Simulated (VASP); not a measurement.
# BaZn in VASP: a series of runs

Runs on BaZn. Level: PBEsol. Tasks: single point, relaxation of shape and atoms at fixed volume.

Everything below comes from runs of VASP 6.6.1. Logs are shortened: lines on timing, memory, paths and dates and some standing lists are left out, and cuts for length are marked.

## (1) The cell of the first run

The structure is tetragonal, space group P4/mmm (No. 123). The conventional cell has a = 4.037 Å, b = 4.037 Å, c = 4.072 Å, α = 90.00°, β = 90.00°, γ = 90.00°. Ba (site symmetry 4/mmm) has 8 Zn at 3.51 Å and 6 Ba at 4.04 to 4.07 Å within 4.6 Å. Within 4.6 Å of Zn (site symmetry 4/mmm) lie 8 Ba at 3.51 Å and 6 Zn at 4.04 to 4.07 Å.

## (2) Single point, PBEsol (33.19 Å³/atom)

Input file INCAR:

```
PREC     = Accurate       # precision mode
ENCUT    = 520            # plane-wave cutoff, eV
EDIFF    = 1E-7           # SCF threshold, eV
ISMEAR   = 0              # smearing method
SIGMA    = 0.05           # smearing width, eV
LREAL    = False          # projectors in reciprocal space
LASPH    = True           # aspherical terms in the spheres
NELM     = 100            # most SCF steps
ALGO     = Normal         # electronic algorithm
ISIF     = 2              # what is computed and relaxed
LWAVE    = False          # write WAVECAR
LCHARG   = True           # write CHGCAR
GGA      = PS             # functional
LELF     = True           # ELF
LVHAR    = True         
NBANDS   = 18             # bands
```

Input file KPOINTS:

```
Automatic mesh
0
Gamma
  8 8 6
```

Input file POSCAR:

```
BaZn
1.0
    4.0374768982      0.0000000000      0.0000000000
    0.0000000000      4.0374768982      0.0000000000
    0.0000000000      0.0000000000      4.0723911276
Ba Zn
1 1
Direct
    0.0000000000      0.0000000000      0.0000000000
    0.5000000000      0.5000000000      0.5000000000
```

Potentials or basis: VASP PAW PBE potentials, release 64 (Ba_sv, Zn).

The run is started by

```sh
cat potpaw_PBE.64/Ba_sv/POTCAR potpaw_PBE.64/Zn/POTCAR > POTCAR
mpirun -np 1 vasp_std > vasp.out
```

OUTCAR:

```text
PREC = Accurate
   ENCUT = 520
   EDIFF = 1E-7
   ISMEAR = 0
   LREAL = False
   LASPH = True
   NELM = 100
   ISIF = 2
   GGA = PS

 ion  position               nearest neighbor table
   1  0.000  0.000  0.000-   2 3.51   2 3.51   2 3.51   2 3.51   2 3.51   2 3.51   2 3.51   2 3.51

   2  0.500  0.500  0.500-   1 3.51   1 3.51   1 3.51   1 3.51   1 3.51   1 3.51   1 3.51   1 3.51

  LATTYP: Found a simple tetragonal cell.
 ALAT       =     4.0374768982
 C/A-ratio  =     1.0086475366

  Lattice vectors:

 A1 = (   4.0374768982,   0.0000000000,   0.0000000000)
 A2 = (   0.0000000000,   4.0374768982,   0.0000000000)
 A3 = (   0.0000000000,   0.0000000000,   4.0723911276)

Analysis of symmetry for initial positions (statically):
=====================================================================
 Subroutine PRICEL returns:
 Original cell was already a primitive cell.

 Routine SETGRP: Setting up the symmetry group for a
 simple tetragonal supercell.

 Subroutine GETGRP returns: Found 16 space group operations
 (whereof 16 operations were pure point group operations)
 out of a pool of 16 trial point group operations.

The static configuration has the point symmetry D_4h.

Analysis of symmetry for dynamics (positions and initial velocities):
=====================================================================
 Subroutine PRICEL returns:
 Original cell was already a primitive cell.

 Routine SETGRP: Setting up the symmetry group for a
 simple tetragonal supercell.

 Subroutine GETGRP returns: Found 16 space group operations
 (whereof 16 operations were pure point group operations)
 out of a pool of 16 trial point group operations.

The dynamic configuration has the point symmetry D_4h.

 Subroutine INISYM returns: Found 16 space group operations
 (whereof 16 operations are pure point group operations),
 and found     1 'primitive' translations

----------------------------------------------------------------------------------------

                                     Primitive cell

  volume of cell :      66.3849

  direct lattice vectors                    reciprocal lattice vectors
     4.037476898  0.000000000  0.000000000     0.247679436  0.000000000  0.000000000
     0.000000000  4.037476898  0.000000000     0.000000000  0.247679436  0.000000000
     0.000000000  0.000000000  4.072391128     0.000000000  0.000000000  0.245555981

  length of vectors
     4.037476898  4.037476898  4.072391128     0.247679436  0.247679436  0.245555981

  position of ions in fractional coordinates (direct lattice)
     0.000000000  0.000000000  0.000000000
     0.500000000  0.500000000  0.500000000

  ion indices of the primitive-cell ions
   primitive index   ion index
                 1           1
                 2           2

----------------------------------------------------------------------------------------

 KPOINTS: Automatic mesh

Automatic generation of k-mesh.
 Grid dimensions read from file:
 generate k-points for:    8    8    6

 Generating k-lattice:

  Cartesian coordinates                     Fractional coordinates (reciprocal lattice)
     0.030959929  0.000000000  0.000000000     0.125000000  0.000000000  0.000000000
     0.000000000  0.030959929  0.000000000     0.000000000  0.125000000  0.000000000
     0.000000000  0.000000000  0.040925997     0.000000000  0.000000000  0.166666667

  Length of vectors
     0.030959929  0.030959929  0.040925997

  Shift w.r.t. Gamma in fractional coordinates (k-lattice)
     0.000000000  0.000000000  0.000000000

 Subroutine IBZKPT returns following result:
 ===========================================

 Found     60 irreducible k-points:

 Following reciprocal coordinates:
            Coordinates               Weight
  0.000000  0.000000  0.000000      1.000000
  0.125000  0.000000  0.000000      4.000000
  0.250000  0.000000  0.000000      4.000000
  0.375000  0.000000  0.000000      4.000000
  0.500000  0.000000  0.000000      2.000000
  0.125000  0.125000  0.000000      4.000000
[... 16 lines left out ...]
  0.375000  0.125000  0.166667     16.000000
  0.500000  0.125000  0.166667      8.000000
 [... further k-points ...]
   k-points           NKPTS =     60   k-points in BZ     NKDIM =     60   number of bands    NBANDS=     18
   number of dos      NEDOS =    301   number of ions     NIONS =      2
   total plane-waves  NPLWV =  27000
   dimension x,y,z NGX =    30 NGY =   30 NGZ =   30
   dimension x,y,z NGXF=    60 NGYF=   60 NGZF=   60
   ions per type =               1   1
   NGX,Y,Z   is equivalent  to a cutoff of  12.35, 12.35, 12.25 a.u.
   NGXF,Y,Z  is equivalent  to a cutoff of  24.71, 24.71, 24.49 a.u.
 SYSTEM =  unknown system
   PREC   = accura    normal or accurate (medium, high low for compatibility)
   ISTART =      0    job   : 0-new  1-cont  2-samecut
   ICHARG =      2    charge: 1-file 2-atom 10-const
   ISPIN  =      1    spin polarized calculation?
   LNONCOLLINEAR =      F non collinear calculations
   LSORBIT =      F    spin-orbit coupling
   LASPH  =      T    aspherical Exc in radial PAW
   ENCUT  =  520.0 eV  38.22 Ry    6.18 a.u.   7.51  7.51  7.57*2*pi/ulx,y,z
   NELM   =    100;   NELMIN=  2; NELMDL= -5     # of ELM steps
   EDIFF  = 0.1E-06   stopping-criterion for ELM
   LREAL  =      F    real-space projection
   EDIFFG = 0.1E-05   stopping-criterion for IOM
   NSW    =      0    number of steps for IOM
   IBRION =     -1    ionic relax: 0-MD 1-quasi-New 2-CG
   NFREE  =      0    steps in history (QN), initial steepest desc. (CG)
   ISIF   =      2    stress and relaxation
   ISYM   =      2    0-nonsym 1-usesym 2-fastsym
   POTIM  = 0.5000    time-step for ionic-motion
   TEBEG  =    0.0;   TEEND  =   0.0 temperature during run
   PSTRESS=    0.0 pullay stress
   NELECT =      22.0000    total number of electrons
   NUPDOWN=      -1.0000    fix difference up-down
   EMIN   =  10.00;   EMAX   =-10.00  energy-range for DOS
   EFERMI =   0.00;   METHOD = LEGACY
   ISMEAR =     0;   SIGMA  =   0.05  broadening in eV -4-tet -1-fermi 0-gaus
   EFERMI_NEDOS =   21; number of points for ismear=-14 and -15
   IALGO  =     38    algorithm
   IMIX   =      4    mixing-type and parameters
     AMIX     =   0.40;   BMIX     =  1.00
     AMIX_MAG =   1.60;   BMIX_MAG =  1.00
  volume/ion in A,a.u.               =      33.19       223.99
  Fermi-wavevector in a.u.,A,eV,Ry     =   1.132902  2.140875 17.462643  1.283468
  Thomas-Fermi vector in A             =   2.269604
   LORBIT       =      0    0 simple, 1 ext, 2 COOP (PROOUT), +10 PAW based schemes
   GGA     = PS    functional components
   LHFCALC =     F    Hartree Fock is set to
   AEXX    =    0.0000 exact exchange contribution
   IVDW    =     0    specifies the selected vdW correction
   LEPSILON=     F    determine dielectric tensor
   LRPA    =     F    only Hartree local field effects (RPA)
 non-spin polarized calculation
 Gauss-broadening in eV      SIGMA  =   0.05
  energy-cutoff  :      520.00
  volume of cell :       66.38
 maximum number of plane-waves:      1808
   NGX = 15   NGY = 15   NGZ = 15

 number of electron      22.0000016 magnetization

 Free energy of the ion-electron system (eV)
  ---------------------------------------------------
  ext. energy  EPLUGINS =         0.00000000
  ---------------------------------------------------
  free energy    TOTEN  =        -3.96788090 eV

  energy without entropy =       -3.96557837  energy(sigma->0) =       -3.96672964

 E-fermi :   2.1017     XC(G=0):  -9.0998

 val. band max:        2.0692606936   @ k =   0.2500   0.2500   0.3333
 cond. band min:       2.1038032577   @ k =   0.2500   0.0000   0.1667
 fundamental gap:      0.0345425641
 Fermi energy:         2.1017086616

 k-point     1 :       0.0000    0.0000    0.0000
  band No.  band energies     occupation
      1     -26.1034      2.00000
      2     -11.0655      2.00000
      3     -11.0419      2.00000
      4     -11.0419      2.00000
      5      -4.8926      2.00000
      6      -4.8823      2.00000
[... 10 lines left out ...]
     17       7.1543      0.00000
     18       7.2228      0.00000

 k-point     2 :       0.1250    0.0000    0.0000
  band No.  band energies     occupation
      1     -26.0960      2.00000
      2     -11.1563      2.00000
      3     -11.0562      2.00000
      4     -11.0327      2.00000
      5      -4.8843      2.00000
      6      -4.8731      2.00000
[... 10 lines left out ...]
     17       7.8221      0.00000
     18       7.8843      0.00000

 k-point     3 :       0.2500    0.0000    0.0000
  band No.  band energies     occupation
      1     -26.0781      2.00000
      2     -11.4158      2.00000
      3     -11.0335      2.00000
      4     -11.0103      2.00000
      5      -4.8756      2.00000
      6      -4.8404      2.00000
[... 10 lines left out ...]
     17       8.8300      0.00000
     18       8.8790      0.00000

 k-point     4 :       0.3750    0.0000    0.0000
  band No.  band energies     occupation
      1     -26.0601      2.00000
      2     -11.6557      2.00000
      3     -11.0105      2.00000
      4     -10.9877      2.00000
      5      -4.8684      2.00000
      6      -4.8176      2.00000
[... 375 lines left out ...]
      4     -11.0977      2.00000
      5      -4.8543      2.00000
      6      -4.8343      2.00000
[... 10 lines left out ...]
     17       8.2354      0.00000
     18       9.1178      0.00000

 k-point    23 :       0.3750    0.1250    0.1667
  band No.  band energies     occupation
      1     -26.0421      2.00000
      2     -11.6073      2.00000
      3     -11.1600      2.00000
      4     -11.0713      2.00000
      5      -4.8497      2.00000
      6      -4.8427      2.00000
[... 10 lines left out ...]
     17       8.3363      0.00000
     18       9.7551      0.00000

 k-point    24 :       0.5000    0.1250    0.1667
  band No.  band energies     occupation
      1     -26.0348      2.00000
      2     -11.6981      2.00000
      3     -11.1473      2.00000
      4     -11.0602      2.00000
      5      -4.8479      2.00000
      6      -4.8463      2.00000
[... 10 lines left out ...]
     17       8.5849      0.00000
     18       9.4955      0.00000

 [... further k-points ...]
[... 5 lines left out ...]
  --------------------------------------------------------------------------------------
  -------------------------------------------------------------------------------------
  Total       -0.2076541     -0.2076541     -0.2543033      0.0000000      0.0000000     -0.0000000
  in kB       -5.0116579     -5.0116579     -6.1375209      0.0000000      0.0000000     -0.0000000
  external PRESSURE =      -5.3869456 kB  Pullay stress =       0.0000000 kB

 VOLUME and BASIS-vectors are now :
 -----------------------------------------------------------------------------
  energy-cutoff  :      520.00
  volume of cell :       66.38
      direct lattice vectors                 reciprocal lattice vectors
     4.037476898  0.000000000  0.000000000     0.247679436  0.000000000  0.000000000
     0.000000000  4.037476898  0.000000000     0.000000000  0.247679436  0.000000000
     0.000000000  0.000000000  4.072391128     0.000000000  0.000000000  0.245555981

 POSITION                                       TOTAL-FORCE (eV/Angst)
 -----------------------------------------------------------------------------------
      0.00000      0.00000      0.00000         0.000000      0.000000      0.000000
      2.01874      2.01874      2.03620         0.000000      0.000000      0.000000
 -----------------------------------------------------------------------------------
    total drift:                                0.000000      0.000000      0.000000

  FREE ENERGIE OF THE ION-ELECTRON SYSTEM (eV)
  ---------------------------------------------------
  free  energy   TOTEN  =        -3.9678809023 eV

  energy  without entropy=       -3.9655783732  energy(sigma->0) =       -3.96672964
```

Run time: 58 s. Hardware: 1 thread of Intel Xeon Platinum 8259CL at 2.50GHz (Skylake/Cascade Lake), shared host; peak memory 0.22 GiB.

What came out:

```
Free energy            : -3.9679 eV
Pressure               : -0.5 GPa
Band gap on the k mesh : zero (bands 11 and 12 overlap by 2.10 eV)
```

Stress tensor (GPa, compression positive):
```
-0.50  0.00  0.00
 0.00 -0.50  0.00
 0.00  0.00 -0.61
```

Levels at points of the mesh, in eV from the Fermi level:
| k point | band 7 | band 8 | band 9 | band 10 | band 11 | band 12 | band 13 | band 14 | band 15 | band 16 |
| --- | --- | --- | --- | --- | --- | --- | --- | --- | --- | --- |
| (0.00, 0.00, 0.00) | -6.92 | -6.92 | -6.92 | -5.37 | 0.50 | 0.51 | 3.87 | 3.98 | 3.98 | 5.05 |
| (0.50, 0.00, 0.00) | -6.91 | -6.91 | -6.90 | -3.22 | -1.91 | 1.12 | 1.61 | 1.72 | 5.32 | 6.00 |
| (0.50, 0.50, 0.00) | -6.95 | -6.95 | -6.86 | -3.74 | 0.84 | 0.84 | 1.00 | 3.23 | 3.23 | 4.96 |
| (0.00, 0.00, 0.50) | -6.91 | -6.91 | -6.89 | -3.26 | -1.90 | 1.09 | 1.71 | 1.71 | 5.37 | 6.02 |
| (0.50, 0.00, 0.50) | -6.96 | -6.95 | -6.86 | -3.78 | 0.80 | 0.87 | 0.98 | 3.30 | 3.33 | 5.05 |
| (0.50, 0.50, 0.50) | -6.91 | -6.86 | -6.85 | -1.80 | -1.26 | -1.26 | -1.26 | 5.95 | 6.03 | 6.03 |

Caveat: the PAW data sets were made with another functional, which shifts forces and pressure a little; spin-orbit coupling is left out, which moves the levels of the heavy elements.

## (3) Single point, PBEsol

This run uses another cell than the first one, of 31.91 Å³/atom.

Input file INCAR:

```
SYSTEM = BaZn
ALGO = Fast ; EDIFF = 1E-6
ENCUT = 520 ; GGA = PS
ISIF = 2 ; ISMEAR = 0
LASPH = .True. ; LCHARG = .False.
LREAL = .False. ; LWAVE = .False.
NBANDS = 18 ; NELM = 60
PREC = Accurate ; SIGMA = 0.05
```

Input file KPOINTS:

```
k-points
0
Gamma
  8 8 6
  0 0 0
```

Input file POSCAR:

```
BaZn
1.0
    3.9850361976      0.0000000000      0.0000000000
    0.0000000000      3.9850361976      0.0597755430
    0.0000000000      0.0602924542      4.0194969442
Ba Zn
1 1
Direct
    0.0000000000      0.0000000000      0.0000000000
    0.5000000000      0.5000000000      0.5000000000
```

Potentials or basis: VASP PAW PBE potentials, release 64 (Ba_sv, Zn).

The run is started by

```sh
cat potpaw_PBE.64/Ba_sv/POTCAR potpaw_PBE.64/Zn/POTCAR > POTCAR
mpirun -np 1 vasp_std > vasp.out
```

Wall time 2.5 min (1 thread of Intel Xeon Platinum 8259CL at 2.50GHz (Skylake/Cascade Lake), shared host); peak memory 0.28 GiB.

It converged, with:

* Free energy: -3.9654 eV
* Pressure: 0.4 GPa
* Band gap on the k mesh: zero (bands 11 and 12 overlap by 2.27 eV)

Stress tensor (GPa, compression positive):
```
 0.48  0.00  0.00
 0.00  0.47 -0.61
 0.00 -0.61  0.36
```

Levels at points of the mesh, in eV from the Fermi level:
| k point | band 8 | band 9 | band 10 | band 11 | band 12 | band 13 | band 14 | band 15 |
| --- | --- | --- | --- | --- | --- | --- | --- | --- |
| (0.00, 0.00, 0.00) | -6.96 | -6.95 | -5.47 | 0.47 | 0.48 | 3.99 | 4.10 | 4.11 |
| (0.50, 0.00, 0.00) | -6.95 | -6.93 | -3.19 | -1.95 | 1.10 | 1.53 | 1.81 | 5.46 |
| (0.00, 0.50, 0.00) | -6.95 | -6.93 | -3.19 | -1.95 | 1.06 | 1.65 | 1.73 | 5.49 |
| (0.50, 0.50, 0.00) | -6.99 | -6.89 | -3.82 | 0.90 | 0.90 | 1.02 | 3.28 | 3.31 |
| (0.00, 0.00, 0.50) | -6.94 | -6.93 | -3.23 | -1.95 | 1.04 | 1.71 | 1.75 | 5.54 |
| (0.50, 0.00, 0.50) | -6.99 | -6.89 | -3.86 | 0.87 | 0.93 | 1.00 | 3.35 | 3.41 |
| (0.00, 0.50, 0.50) | -6.99 | -6.89 | -3.86 | 0.79 | 1.00 | 1.01 | 3.34 | 3.42 |
| (0.50, 0.50, 0.50) | -6.89 | -6.89 | -1.77 | -1.40 | -1.36 | -1.32 | 6.09 | 6.32 |

Caveat: the PAW data sets were made with another functional, which shifts forces and pressure a little; spin-orbit coupling is left out, which moves the levels of the heavy elements.

(Part 1 of 2 ends here.)
